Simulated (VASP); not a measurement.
```yaml
crystal:
  lattice:
    - [1.68290, -2.92226, 0.00000]
    - [1.68290, 2.92226, 0.00000]
    - [0.00000, 0.00000, 5.63811]
  atoms:
    - { symbol: Tl, position: [0.33333, 0.66667, 0.25000] }
    - { symbol: Tl, position: [0.67861, 0.34528, 0.75000] }
```

The base run (VASP): PBE GGA, plane waves, VASP's PBE PAW potentials (set 64). Settings: 400 eV cut-off, 11×11×6 Γ-centred mesh, first-order Methfessel-Paxton smearing of 0.10 eV, potentials Tl_d.

The base run took about 2 core-minutes. Costs are core time on shared hosts, one run each; read them as rough ratios.

Pressures at a finite cut-off, here 400 eV in the base run, hold a Pulay part. The runs at 520 and 800 eV with the same potential test it.

```tsv
setting	cost over the base run	electronic steps	bands	pressure (GPa)
ENCUT = 520, POTCAR Tl (PBE.64 set)	within a factor of 2	11	7	4.17
base run	reference	11	17	4.38
ENCUT = 520	within a factor of 2	11	17	4.41
ENCUT = 800	[?]	11	17	[?]
```

**Question.** What belongs in the gaps?

**Answer.** 
- ENCUT = 800, cost over the base run: about 2 times
- ENCUT = 800, pressure (GPa): 4.48

Left out are runs that failed, have no time on record or changed the cell.

The compound is Tl in the hcp structure. The cell was not relaxed at this level, it is distorted from the ideal structure.
